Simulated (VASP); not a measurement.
Computed with PBE GGA, VASP's PBE PAW potentials (set 64) (plane waves; VASP).

Input for VASP

File KPOINTS:
```
Automatic mesh
0
Gamma
3 4 1
0 0 0
```

### POSCAR
```
CdTe(110) slab
1
    6.6249462673     0.0000000000     0.0000000000
    0.0000000000     4.6845444898    -0.0000000000
   -0.0000000000    -0.0000000000    34.0737017260
Cd Te
8 8
Direct
  0.9453229325   0.0000000000   0.7248489283
  0.5193497579   0.5000000000   0.6766184935
  0.0077607071   0.0000000000   0.6033207243
  0.5063571762   0.5000000000   0.5357192213
  0.0063571762   0.0000000000   0.4642807787
  0.5077607071   0.5000000000   0.3966792757
  0.0193497579   0.0000000000   0.3233815065
  0.4453229325   0.5000000000   0.2751510717
  0.2674837505   0.0000000000   0.6712003350
  0.7440403246   0.5000000000   0.7476363968
  0.2541872118   0.0000000000   0.5340744340
  0.7554981394   0.5000000000   0.6048901943
  0.2554981394   0.0000000000   0.3951098057
  0.7541872118   0.5000000000   0.4659255660
  0.2440403246   0.0000000000   0.2523636032
  0.7674837505   0.5000000000   0.3287996650
```

INCAR:
```
SYSTEM = CdTe(110) slab
PREC = Normal
ENCUT = 400
EDIFF = 1E-5
NELM = 100
ALGO = Normal
LREAL = .FALSE.
LASPH = .TRUE.
ISMEAR = 0
SIGMA = 0.05
GGA = PE
LMAXMIX = 4
LWAVE = .TRUE.
LCHARG = .FALSE.
NELMIN = 4
LDIPOL = .TRUE.
IDIPOL = 3
DIPOL = 0.5 0.5 0.5
IBRION = 2
ISIF = 2
NSW = 120
EDIFFG = -0.03
```

POTCAR, in this order: Cd Te (PBE.64 set). Program: vasp_std.

The resulting files:

**OSZICAR**
```
       N       E                     dE             d eps       ncg     rms          rms(c)
DAV:   1     0.937323831081E+03    0.93732E+03   -0.49467E+04  1040   0.108E+03
DAV:   2     0.370279586634E+02   -0.90030E+03   -0.87097E+03  1198   0.281E+02
DAV:   3    -0.375104590451E+02   -0.74538E+02   -0.73891E+02  1170   0.823E+01
DAV:   4    -0.397083977892E+02   -0.21979E+01   -0.21916E+01  1192   0.129E+01
DAV:   5    -0.397706525980E+02   -0.62255E-01   -0.62238E-01  1214   0.231E+00    0.143E+01
DAV:   6    -0.377269971362E+02    0.20437E+01   -0.44729E+00  1114   0.104E+01    0.120E+01
DAV:   7    -0.376001625386E+02    0.12683E+00   -0.18093E+00  1092   0.367E+00    0.450E+00
DAV:   8    -0.376055299266E+02   -0.53674E-02   -0.11971E-01  1168   0.187E+00    0.185E+00
DAV:   9    -0.376030956099E+02    0.24343E-02   -0.16960E-02  1102   0.511E-01    0.916E-01
DAV:  10    -0.376019819860E+02    0.11136E-02   -0.64487E-03  1132   0.240E-01    0.445E-01
DAV:  11    -0.376023715663E+02   -0.38958E-03   -0.13403E-03  1118   0.125E-01    0.110E-01
DAV:  12    -0.376025702933E+02   -0.19873E-03   -0.18127E-04  1180   0.527E-02    0.443E-02
DAV:  13    -0.376026872917E+02   -0.11700E-03   -0.36449E-05   848   0.249E-02    0.227E-02
DAV:  14    -0.376028278062E+02   -0.14051E-03   -0.58094E-05   788   0.209E-02    0.177E-02
DAV:  15    -0.376028377746E+02   -0.99684E-05   -0.51302E-06   682   0.124E-02
   1 F= -.37602838E+02 E0= -.37602838E+02  d E =-.376028E+02
       N       E                     dE             d eps       ncg     rms          rms(c)
DAV:   1    -0.376034739285E+02   -0.64612E-03   -0.28795E-01  1056   0.170E+00    0.879E-02
DAV:   2    -0.376036443989E+02   -0.17047E-03   -0.19058E-03  1146   0.154E-01    0.307E-02
DAV:   3    -0.376036495510E+02   -0.51522E-05   -0.55043E-05  1112   0.278E-02    0.218E-02
DAV:   4    -0.376036535150E+02   -0.39639E-05   -0.24738E-06   588   0.942E-03
   2 F= -.37603654E+02 E0= -.37603654E+02  d E =-.815740E-03
       N       E                     dE             d eps       ncg     rms          rms(c)
DAV:   1    -0.376033384231E+02    0.31113E-03   -0.25931E+00  1044   0.510E+00    0.263E-01
DAV:   2    -0.376047874899E+02   -0.14491E-02   -0.17224E-02  1146   0.464E-01    0.955E-02
DAV:   3    -0.376047847710E+02    0.27190E-05   -0.51154E-04  1168   0.850E-02    0.672E-02
DAV:   4    -0.376047748765E+02    0.98945E-05   -0.22734E-05   832   0.274E-02
   3 F= -.37604775E+02 E0= -.37604775E+02  d E =-.193710E-02
       N       E                     dE             d eps       ncg     rms          rms(c)
DAV:   1    -0.376052431838E+02   -0.45841E-03   -0.51959E-01  1044   0.228E+00    0.104E-01
DAV:   2    -0.376055637355E+02   -0.32055E-03   -0.35679E-03  1110   0.201E-01    0.379E-02
DAV:   3    -0.376055606499E+02    0.30856E-05   -0.58320E-05  1130   0.282E-02    0.292E-02
DAV:   4    -0.376055587576E+02    0.18923E-05   -0.48765E-06   594   0.856E-03
   4 F= -.37605559E+02 E0= -.37605559E+02  d E =-.783881E-03
       N       E                     dE             d eps       ncg     rms          rms(c)
DAV:   1    -0.376042719143E+02    0.12887E-02   -0.46743E+00  1038   0.685E+00    0.311E-01
DAV:   2    -0.376071664387E+02   -0.28945E-02   -0.32402E-02  1096   0.607E-01    0.107E-01
DAV:   3    -0.376071378478E+02    0.28591E-04   -0.51247E-04  1170   0.826E-02    0.841E-02
DAV:   4    -0.376071189271E+02    0.18921E-04   -0.28019E-05   794   0.202E-02    0.516E-02
DAV:   5    -0.376071118212E+02    0.71058E-05   -0.61084E-05  1092   0.270E-02
   5 F= -.37607112E+02 E0= -.37607112E+02  d E =-.233694E-02
```

File OUTCAR:
```
------------------------ aborting loop because EDIFF is reached ----------------------------------------
  FORCE on cell =-STRESS in cart. coord.  units (eV):
  Direction    XX          YY          ZZ          XY          YZ          ZX
  --------------------------------------------------------------------------------------
  Total       -1.9967687     -2.1344369     -1.7796750      0.0000000      0.0000000      0.0000000
  in kB       -3.0253060     -3.2338871     -2.6963871      0.0000000      0.0000000      0.0000000
  external PRESSURE =      -2.9851934 kB  Pullay stress =       0.0000000 kB
  volume of cell :     1057.47
      direct lattice vectors                 reciprocal lattice vectors
     6.624946267  0.000000000  0.000000000     0.150944620  0.000000000  0.000000000
     0.000000000  4.684544490  0.000000000     0.000000000  0.213467927  0.000000000
     0.000000000  0.000000000 34.073701726     0.000000000  0.000000000  0.029348147
  FREE ENERGIE OF THE ION-ELECTRON SYSTEM (eV)
  ---------------------------------------------------
  free  energy   TOTEN  =       -37.6071118212 eV

  energy  without entropy=      -37.6071118212  energy(sigma->0) =      -37.60711182

 reached required accuracy - stopping structural energy minimisation
```
(Selected blocks of OUTCAR.)

**CONTCAR**
```
CdTe(110) slab
   1.00000000000000
     6.6249462673000004    0.0000000000000000    0.0000000000000000
     0.0000000000000000    4.6845444898000004    0.0000000000000000
     0.0000000000000000    0.0000000000000000   34.0737017260000030
  Cd              Te
     8     8
Direct
     0.9439077571896930    0.0000000000000000    0.7245363123914715
     0.5196311711290085    0.5000000000000000    0.6766283767387344
     0.0087695122256025    0.0000000000000000    0.6025028229601301
     0.5066129053033434    0.5000000000000000    0.5355285544632922
     0.0066129053033433    0.0000000000000000    0.4644714455367078
     0.5087695122256026    0.5000000000000000    0.3974971770398699
     0.0196311711290086    0.0000000000000000    0.3233716232612656
     0.4439077571896930    0.5000000000000000    0.2754636876085284
     0.2661575032120890    0.0000000000000000    0.6709760084135338
     0.7429894100874057    0.5000000000000000    0.7478084147083717
     0.2559229870684029    0.0000000000000000    0.5337358987282216
     0.7560087537844481    0.5000000000000000    0.6047378787452329
     0.2560087537844480    0.0000000000000000    0.3952621212547671
     0.7559229870684029    0.5000000000000000    0.4662641012717784
     0.2429894100874057    0.0000000000000000    0.2521915852916283
     0.7661575032120889    0.5000000000000000    0.3290239915864662
```

The cell is a thin slab with vacuum, built from CdTe (zinc blende): (110) face.
